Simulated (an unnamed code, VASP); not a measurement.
# CrI3 (CrI3 monolayer) in two plane-wave programs, part 2 of 2

Aim: how closely do two programs agree when they are given the same cell, functional and k mesh? Of the first pair: The structure shown is the start of the unnamed-code relaxation below; VASP solves that cell, so the two are compared at the walk's first step.

VASP 6.6.1 and the unnamed code.

So far: Set-up; the unnamed code: relaxation, PBE with D3(BJ).

### Step 3. VASP: single point, PBE with D3(BJ), start cell, pair 1

Level of this step: PBE with D3(BJ), spin-polarised from a ferromagnetic start; plane waves and PAW (I, Cr_pv) (VASP).

The same cell, functional, mesh and smearing now go to VASP, with its own data sets.

Lines of VASP's logs that name or quote its potential files are left out.

INCAR reads:

```
SYSTEM = CrI3
PREC = Accurate
ENCUT = 400
EDIFF = 1E-06
NELM = 200
ISMEAR = -1
SIGMA = 0.05
LREAL = .FALSE.
ALGO = Normal
GGA = PE
IVDW = 12
NBANDS = 49
ISPIN = 2
MAGMOM = -0.05 -0.05 -0.05 -0.05 -0.05 -0.05 2.93 2.93
LASPH = .TRUE.
LMAXMIX = 4
LORBIT = 11
LWAVE = .FALSE.
LCHARG = .FALSE.
ISIF = 2
LDIPOL = .TRUE.
IDIPOL = 3
DIPOL = 0.5 0.5 0.5
LVHAR = .TRUE.
GGA_COMPAT = .FALSE.
NELMDL = -8
KPAR = 2
```

POSCAR reads:

```
CrI3
1.0
    6.9067500000      0.0000000000      0.0000000000
   -3.4533750000      5.9814210000      0.0000000000
    0.0000000000      0.0000000000     37.2494780000
I Cr
6 2
Direct
    0.6400000000      0.0000000000      0.4577245351
    0.9999999632      0.6399999264      0.4577245351
    0.3600000368      0.3600000736      0.4577245351
    0.3600000000      0.0000000000      0.5422754649
    0.0000000368      0.3600000736      0.5422754649
    0.6399999632      0.6399999264      0.5422754649
    0.3333333333      0.6666666667      0.5000000000
    0.6666666667      0.3333333333      0.5000000000
```

KPOINTS reads:

```
Automatic mesh
0
Gamma
6 6 1
0 0 0
```

PAW data sets: I and Cr_pv (PBE family, release 64).

On the command line:

```bash
$ mpirun -np 2 vasp_std
```

Numbers of over 12 decimals in the logs are rounded to 6 here.

The log of the run:

```text
[banner, memory and clock lines left out]
running    2 mpi-ranks, on    1 nodes
 distrk:  each k-point on    1 cores,    2 groups
 distr:  one band on    1 cores,    1 groups

 POSCAR found type information on POSCAR I Cr
 POSCAR found :  2 types and       8 ions
 LDA part: xc-table for (Slater+PW92), standard interpolation
 POSCAR, INCAR and KPOINTS ok, starting setup
 FFT: planning ... GRIDC
 FFT: planning ... GRID_SOFT
 FFT: planning ... GRID
 WAVECAR not read
 entering main loop
       N       E                     dE             d eps       ncg     rms          rms(c)
DAV:   1     0.433924010842E+03    0.43392E+03   -0.20713E+04  1652   0.730E+02
DAV:   2     0.344675557919E+02   -0.39946E+03   -0.38263E+03  2093   0.178E+02
DAV:   3    -0.311417796670E+02   -0.65609E+02   -0.64800E+02  1748   0.663E+01
DAV:   4    -0.337561570324E+02   -0.26144E+01   -0.26080E+01  1885   0.162E+01
DAV:   5    -0.338074782990E+02   -0.51321E-01   -0.51307E-01  1942   0.248E+00
DAV:   6    -0.338093321850E+02   -0.18539E-02   -0.18538E-02  2174   0.374E-01
DAV:   7    -0.338093644181E+02   -0.32233E-04   -0.32231E-04  2056   0.533E-02
DAV:   8    -0.338093659223E+02   -0.15042E-05   -0.15014E-05  1992   0.863E-03    0.166E+01
DAV:   9    -0.351163136359E+02   -0.13069E+01   -0.30139E+01  1648   0.373E+01    0.242E+01
DAV:  10    -0.315275996224E+02    0.35887E+01   -0.15294E+01  1647   0.385E+01    0.882E+00
DAV:  11    -0.316669555606E+02   -0.13936E+00   -0.23405E+00  1536   0.576E+00    0.379E+00
DAV:  12    -0.316438475011E+02    0.23108E-01   -0.38040E-01  1690   0.478E+00    0.233E+00
DAV:  13    -0.316303616985E+02    0.13486E-01   -0.95835E-02  1662   0.220E+00    0.115E+00
DAV:  14    -0.316207749719E+02    0.95867E-02   -0.16193E-02  1707   0.854E-01    0.574E-01
[...]
DAV:  30    -0.316450417747E+02   -0.74409E-03   -0.13137E-06  1252   0.274E-03    0.392E-03
DAV:  31    -0.316452020487E+02   -0.16027E-03   -0.43473E-07  1225   0.145E-03    0.163E-03
DAV:  32    -0.316452500576E+02   -0.48009E-04   -0.20196E-07  1041   0.926E-04    0.551E-04
DAV:  33    -0.316452686125E+02   -0.18555E-04   -0.40249E-08  1018   0.513E-04    0.331E-04
DAV:  34    -0.316452757674E+02   -0.71550E-05   -0.12941E-08   975   0.371E-04    0.290E-04
DAV:  35    -0.316452817706E+02   -0.60031E-05   -0.77679E-08  1029   0.494E-04    0.117E-04
DAV:  36    -0.316452828672E+02   -0.10967E-05   -0.21135E-09   962   0.269E-04    0.183E-04
DAV:  37    -0.316452836000E+02   -0.73277E-06    0.14266E-08   923   0.190E-04
   1 F= -.33743464E+02 E0= -.33743462E+02  d E =-.263855E-05  mag=     6.0000
```

OUTCAR, selected parts (step 3):

```text
ion  position               nearest neighbor table
   1  0.640  0.000  0.458-   8 2.72   7 2.72
   2  1.000  0.640  0.458-   8 2.72   7 2.72
   3  0.360  0.360  0.458-   7 2.72   8 2.72
   4  0.360  0.000  0.542-   7 2.72   8 2.72
   5  0.000  0.360  0.542-   7 2.72   8 2.72
   6  0.640  0.640  0.542-   8 2.72   7 2.72
   7  0.333  0.667  0.500-   5 2.72   3 2.72   4 2.72   1 2.72   2 2.72   6 2.72
   8  0.667  0.333  0.500-   2 2.72   6 2.72   1 2.72   4 2.72   5 2.72   3 2.72

  LATTYP: Found a hexagonal cell.
 ALAT       =     6.9067500000
 C/A-ratio  =     5.3931991168

 Subroutine GETGRP returns: Found 12 space group operations
 (whereof 12 operations were pure point group operations)

The static configuration has the point symmetry D_3d.

 Found      7 irreducible k-points:

   k-points           NKPTS =      7   k-points in BZ     NKDIM =      7   number of bands    NBANDS=     49

   dimension x,y,z NGX =    48 NGY =   48 NGZ =  250
   dimension x,y,z NGXF=    96 NGYF=   96 NGZF=  500

   ENCUT  =  400.0 eV  29.40 Ry    5.42 a.u.  11.26 11.26 60.74*2*pi/ulx,y,z

   NELECT =      66.0000    total number of electrons

 k-points in reciprocal lattice and weights: Automatic mesh
   0.00000000  0.00000000  0.00000000       0.028
   0.16666667  0.00000000  0.00000000       0.167
   0.33333333  0.00000000  0.00000000       0.167
   0.50000000  0.00000000  0.00000000       0.083
   0.16666667  0.16666667  0.00000000       0.167
   0.33333333  0.16666667  0.00000000       0.333
   0.33333333  0.33333333  0.00000000       0.056

 dipolmoment           0.000000      0.000000     -0.000000 electrons x Angstroem

 average (electrostatic) potential at core
       1 -99.4154       2 -99.4154       3 -99.4154       4 -99.4154       5 -99.4154
       6 -99.4154       7 -80.1771       8 -80.1771

 E-fermi :  -3.4275

 spin component 1
 k-point     1 :       0.0000    0.0000    0.0000
  band No.  band energies     occupation
    ...
     32      -4.6962      1.00000
     33      -4.5701      1.00000
     34      -4.5701      1.00000
     35      -4.0788      1.00000
     36      -4.0788      1.00000
     37      -2.7589      0.00000
     38      -2.7589      0.00000
     39      -2.3373      0.00000
     40      -2.3373      0.00000
     41       0.5740      0.00000
    ...

 k-point     2 :       0.1667    0.0000    0.0000
  band No.  band energies     occupation
    ...
     32      -4.6507      1.00000
     33      -4.5790      1.00000
     34      -4.5577      1.00000
     35      -4.2052      1.00000
     36      -4.0650      1.00000
     37      -2.7556      0.00000
     38      -2.7378      0.00000
     39      -2.5114      0.00000
     40      -2.3830      0.00000
     41       0.8059      0.00000
    ...

 k-point     3 :       0.3333    0.0000    0.0000
  band No.  band energies     occupation
    ...
     32      -4.6104      1.00000
     33      -4.5851      1.00000
     34      -4.4929      1.00000
     35      -4.3405      1.00000
     36      -4.0897      1.00000
     37      -2.7377      0.00000
     38      -2.7018      0.00000
     39      -2.6360      0.00000
     40      -2.5196      0.00000
     41       0.7682      0.00000
    ...

 k-point     4 :       0.5000    0.0000    0.0000
  band No.  band energies     occupation
    ...
     32      -4.6130      1.00000
     33      -4.5488      1.00000
     34      -4.4110      1.00000
     35      -4.3395      1.00000
     36      -4.1390      1.00000
     37      -2.7228      0.00000
     38      -2.7027      0.00000
     39      -2.6288      0.00000
     40      -2.5665      0.00000
     41       0.5858      0.00000
    ...

 k-point     5 :       0.1667    0.1667    0.0000
  band No.  band energies     occupation
    ...
     32      -4.6264      1.00000
     33      -4.5518      1.00000
     34      -4.5243      1.00000
     35      -4.3059      1.00000
     36      -4.0672      1.00000
     37      -2.7490      0.00000
     38      -2.7010      0.00000
     39      -2.6747      0.00000
     40      -2.4171      0.00000
     41       0.8687      0.00000
    ...

 k-point     6 :       0.3333    0.1667    0.0000
  band No.  band energies     occupation
    ...
     32      -4.5557      1.00000
     33      -4.5102      1.00000
     34      -4.4119      1.00000
     35      -4.3320      1.00000
     36      -4.1213      1.00000
     37      -2.7263      0.00000
     38      -2.6984      0.00000
     39      -2.6484      0.00000
     40      -2.4605      0.00000
     41       0.7096      0.00000
    ...

 Edisp (eV)   -2.09818

  Total      -0.70231    -0.70231    -0.61418     0.00000     0.00000    -0.00000
  in kB      -0.73121    -0.73121    -0.63945     0.00000     0.00000    -0.00000
  external pressure =       -0.70 kB  Pullay stress =        0.00 kB

  energy-cutoff  :      400.00
  volume of cell :     1538.86
      direct lattice vectors                 reciprocal lattice vectors
     6.906750000  0.000000000  0.000000000     0.144785898  0.083592177  0.000000000
    -3.453375000  5.981421000  0.000000000     0.000000000  0.167184353  0.000000000
     0.000000000  0.000000000 37.249478000     0.000000000  0.000000000  0.026846014

 POSITION                                       TOTAL-FORCE (eV/Angst)
 -----------------------------------------------------------------------------------
      4.42032      0.00000     17.05000         0.104631     -0.000000      0.037600
      4.69659      3.82811     17.05000        -0.052315      0.090613      0.037600
      1.24322      2.15331     17.05000        -0.052315     -0.090613      0.037600
      2.48643      0.00000     20.19948        -0.104631     -0.000000     -0.037600
     -1.24321      2.15331     20.19948         0.052315     -0.090613     -0.037600
      2.21016      3.82811     20.19948         0.052315      0.090613     -0.037600
     -0.00000      3.98761     18.62474         0.000000     -0.000000      0.000000
      3.45338      1.99381     18.62474         0.000000     -0.000000      0.000000
 -----------------------------------------------------------------------------------
    total drift:                               -0.000000      0.000000      0.000000

  FREE ENERGIE OF THE ION-ELECTRON SYSTEM (eV)
  ---------------------------------------------------
  free  energy   TOTEN  =       -33.7434637674 eV

  energy  without entropy=      -33.7434611289  energy(sigma->0) =      -33.74346245

 vacuum level on the upper side and lower side of the slab         1.635         1.635

 total charge
# of ion       s       p       d       tot
------------------------------------------
    1        1.513   2.771   0.023   4.306
    2        1.513   2.771   0.023   4.306
    3        1.513   2.771   0.023   4.306
    4        1.513   2.771   0.023   4.306
    5        1.513   2.771   0.023   4.306
    6        1.513   2.771   0.023   4.306
    7        0.249   6.220   4.048  10.518
    8        0.249   6.220   4.048  10.518
--------------------------------------------------
tot          9.574  29.066   8.234  46.873

 magnetization (x)
# of ion       s       p       d       tot
------------------------------------------
    1       -0.002  -0.066   0.005  -0.062
    2       -0.002  -0.066   0.005  -0.062
    3       -0.002  -0.066   0.005  -0.062
    4       -0.002  -0.066   0.005  -0.062
    5       -0.002  -0.066   0.005  -0.062
    6       -0.002  -0.066   0.005  -0.062
    7        0.035   0.034   2.917   2.986
    8        0.035   0.034   2.917   2.986
--------------------------------------------------
tot          0.061  -0.327   5.865   5.599

[... 6 further parts left out ...]
```

The magnetic state follows from one typed start and may not be the lowest. The gap is read on the k-mesh alone, so it is an upper bound where the band edges lie off the mesh.

### Step 4. Side by side

Known differences besides the potentials themselves: VASP starts from the moments at which the unnamed code ended; the unnamed code cuts the interaction across the vacuum, VASP repeats the sheet with a dipole correction (LDIPOL); the data sets hold 130 valence electrons in the unnamed code (on its PAW soft_1 files) and 66 in VASP; the cutoff is 420 eV in the unnamed code and 400 eV in VASP. Total energies have different zeros and are not compared.

Forces (eV/Å; atoms numbered as in POSCAR):

```
atom        unnamed x, y, z           VASP x, y, z
  I1    0.104, 0.000, 0.039    0.105, 0.000, 0.038
  I2   -0.052, 0.090, 0.039   -0.052, 0.091, 0.038
  I3  -0.052, -0.090, 0.039  -0.052, -0.091, 0.038
  I4  -0.104, 0.000, -0.039  -0.105, 0.000, -0.038
  I5  0.052, -0.090, -0.039  0.052, -0.091, -0.038
  I6   0.052, 0.090, -0.039   0.052, 0.091, -0.038
 Cr7    0.000, 0.000, 0.000    0.000, 0.000, 0.000
 Cr8    0.000, 0.000, 0.000    0.000, 0.000, 0.000
```

The forces differ by 0.8 meV/Å r.m.s., which is 1.4 % of the r.m.s. force of 0.056 eV/Å (both taken over all components). Moments aren't recorded for both runs of this pair, so they may hold unlike magnetic states. Where the cell holds vacuum, a pressure given here is an average over it and none of the material.

### Step 5. The unnamed code: relaxation, PBE with D3(BJ)

This run makes the geometry at which the two programs are then compared.

The structure compared here is the end of the unnamed-code relaxation.

This is the run of step 2 again, met here at its other cell.

### Step 6. VASP: single point, PBE with D3(BJ), relaxed cell, pair 2

The same cell, functional, mesh and smearing now go to VASP, with its own data sets.

INCAR is that of step 3.

POSCAR reads:

```
CrI3
1.0
    6.8358022558      0.0000000000      0.0000000000
   -3.4179011279      5.9199784087      0.0000000000
    0.0000000000      0.0000000000     37.2494780018
I Cr
6 2
Direct
    0.6485077334      0.0000000000      0.4580087244
    0.0000000000      0.6485077334      0.4580087244
    0.3514922666      0.3514922666      0.4580087244
    0.3514922666      0.0000000000      0.5419912756
    0.0000000000      0.3514922666      0.5419912756
    0.6485077334      0.6485077334      0.5419912756
    0.3333333333      0.6666666667      0.5000000000
    0.6666666667      0.3333333333      0.5000000000
```

KPOINTS is that of step 3.

On the command line:

```bash
$ mpirun -np 2 vasp_std
```

The log of the run:

```text
[... set-up lines as in an earlier step ...]
 entering main loop
       N       E                     dE             d eps       ncg     rms          rms(c)
DAV:   1     0.433701334215E+03    0.43370E+03   -0.20694E+04  1660   0.729E+02
DAV:   2     0.347000474809E+02   -0.39900E+03   -0.38297E+03  2111   0.177E+02
DAV:   3    -0.311236772534E+02   -0.65824E+02   -0.65273E+02  1782   0.666E+01
DAV:   4    -0.336983493606E+02   -0.25747E+01   -0.25693E+01  1872   0.161E+01
[...]
DAV:  35    -0.316125964729E+02   -0.59601E-05   -0.76761E-08   997   0.497E-04    0.120E-04
DAV:  36    -0.316125976389E+02   -0.11660E-05   -0.27810E-09   963   0.266E-04    0.162E-04
DAV:  37    -0.316125983251E+02   -0.68622E-06    0.13780E-08   921   0.188E-04
   1 F= -.33769095E+02 E0= -.33769094E+02  d E =-.287863E-05  mag=     6.0000
```

From OUTCAR (step 6):

```text
 Edisp (eV)   -2.15650

  Total      -0.25518    -0.25518    -0.26939     0.00000     0.00000     0.00000
  in kB      -0.27122    -0.27122    -0.28632     0.00000     0.00000     0.00000
  external pressure =       -0.28 kB  Pullay stress =        0.00 kB

 POSITION                                       TOTAL-FORCE (eV/Angst)
 -----------------------------------------------------------------------------------
      4.43307      0.00000     17.06059         0.004449     -0.000000      0.001193
     -2.21654      3.83915     17.06059        -0.002225      0.003853      0.001193
      1.20137      2.08083     17.06059        -0.002225     -0.003853      0.001193
      2.40273      0.00000     20.18889        -0.004449     -0.000000     -0.001193
     -1.20137      2.08083     20.18889         0.002225     -0.003853     -0.001193
      2.21654      3.83915     20.18889         0.002225      0.003853     -0.001193
     -0.00000      3.94665     18.62474        -0.000000     -0.000000      0.000000
      3.41790      1.97333     18.62474         0.000000     -0.000000     -0.000000
 -----------------------------------------------------------------------------------
    total drift:                                0.000000      0.000000      0.000000

  FREE ENERGIE OF THE ION-ELECTRON SYSTEM (eV)
  ---------------------------------------------------
  free  energy   TOTEN  =       -33.7690954275 eV

  energy  without entropy=      -33.7690925489  energy(sigma->0) =      -33.76909399

 magnetization (x)
# of ion       s       p       d       tot
------------------------------------------
    1       -0.001  -0.064   0.005  -0.061
    2       -0.001  -0.064   0.005  -0.061
    3       -0.001  -0.064   0.005  -0.061
    4       -0.001  -0.064   0.005  -0.061
    5       -0.001  -0.064   0.005  -0.061
    6       -0.001  -0.064   0.005  -0.061
    7        0.035   0.034   2.913   2.981
    8        0.035   0.034   2.913   2.981
--------------------------------------------------
tot          0.062  -0.318   5.855   5.599

[... 1 part as in an earlier step ...]

[... 2 further parts left out ...]
[key lines of the parts left out:]
E-fermi :  -3.3809
```

### Step 7. Side by side

What differs besides the data sets and the points named for the pairs above, as far as they apply: the data sets hold 130 valence electrons in the unnamed code (on its PAW soft_1 files) and 66 in VASP; site moments are counted in spheres of each program's own size. Total energies have different zeros and are not compared.

Compared:

```
          quantity  unnamed  VASP  difference
 total moment (μB)    6.00   6.00        0.00
moment on Cr7 (μB)    2.92   2.98       -0.06
moment on Cr8 (μB)    2.92   2.98       -0.06
 moment on I1 (μB)   -0.05  -0.06       +0.01
 moment on I2 (μB)   -0.05  -0.06       +0.01
 moment on I4 (μB)   -0.05  -0.06       +0.01
 moment on I3 (μB)   -0.05  -0.06       +0.01
 moment on I6 (μB)   -0.05  -0.06       +0.01
 moment on I5 (μB)   -0.05  -0.06       +0.01
```

Where the cell holds vacuum, a pressure given here is an average over it and none of the material.

### Step 8. Outcome

| Property | Result |
| --- | --- |
| r.m.s. force difference (single point, PBE with D3(BJ), start cell, pair 1) | 0.8 meV/Å |
| difference in total moment (single point, PBE with D3(BJ), relaxed cell, pair 2) | 0 μB |

**Reading.** The r.m.s. force difference is 0.8 meV/Å (single point, PBE with D3(BJ), start cell, pair 1), within the 12 meV/Å picked in this series as the mark of a large difference. The data sets hold unlike numbers of valence electrons (130 in the unnamed code and 66 in VASP), so part of the differences may come from the potentials. How closely two codes agree says nothing of how well the functional describes the real material.

[Lines on the potential files, build, host, timing and source positions are cut from VASP's logs without a mark.]

[Logs are printed without paths, hosts, clocks, repeated set-up lines and the standing remarks that a program may print on its own settings, such as how far it seeks lower states.]

[Hosts, paths, dates, database ids (printed as entryN), source tags and the programs' standing remarks are cut or masked in the printed files.]

[VASP runs that did not converge can be left out without a line of their own.]
